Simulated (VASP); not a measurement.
Method: PBE GGA, VASP's PBE PAW potentials (set 64) (plane waves; VASP).

VASP input:

File KPOINTS:
```
Regular mesh
0
Gamma
  8 8 1
0 0 0
```

**INCAR**
```
# general
SYSTEM  = Ta(100) slab
PREC    = Normal
ENCUT   = 400
LREAL   = .FALSE.
LASPH   = .TRUE.

# electronic loop
EDIFF   = 1E-6
NELM    = 100
NELMIN  = 4
ALGO    = Normal
LMAXMIX = 6

# smearing
ISMEAR  = 1
SIGMA   = 0.1

# functional
GGA     = PE

# output
LWAVE   = .FALSE.
LCHARG  = .FALSE.
LORBIT  = 11
LVHAR   = .TRUE.

# other
LDIPOL  = .TRUE.
IDIPOL  = 3
DIPOL   = 0.5 0.5 0.5
```

POSCAR:
```
Ta(100) slab
1
    3.3196294259     0.0000000000     0.0000000000
    0.0000000000     3.3196294259     0.0000000000
    0.0000000000     0.0000000000    25.0481129411
Ta
6
Direct
  0.5000000000   0.0000000000   0.3411161948
  0.0000000000   0.5000000000   0.3991539298
  0.5000000000   0.0000000000   0.4649049811
  0.0000000000   0.5000000000   0.5350950189
  0.5000000000   0.0000000000   0.6008460702
  0.0000000000   0.5000000000   0.6588838052
```

POTCAR, in this order: Ta_pv (PBE.64 set). Program: vasp_std. Read from the step before: WAVECAR.

Unless said otherwise, spin-orbit coupling is left out, though it shifts the bands of the heavy elements here.

Problem. Predict the energy per atom (σ→0), band gap (on the k-mesh).

Solution. 
```json
{
  "energy per atom (σ→0)": "-1084.7 kJ/mol-atom",
  "band gap (on the k-mesh)": "none (metal, semimetal or under 0.01 eV)"
}
```

File OSZICAR:
```
       N       E                     dE             d eps       ncg     rms          rms(c)
DAV:   1    -0.674524982588E+02   -0.67452E+02   -0.18849E-05  1451   0.204E-02    0.628E-03
DAV:   2    -0.674525064720E+02   -0.82132E-05   -0.57140E-05  1486   0.411E-02    0.135E-02
DAV:   3    -0.674524967152E+02    0.97568E-05   -0.30241E-05  1326   0.326E-02    0.172E-03
DAV:   4    -0.674524968022E+02   -0.86967E-07   -0.12445E-06   942   0.547E-03
   1 F= -.67452497E+02 E0= -.67451213E+02  d E =-.385088E-02
```

The cell is a thin slab with vacuum, built from Ta (bcc): (100) face.
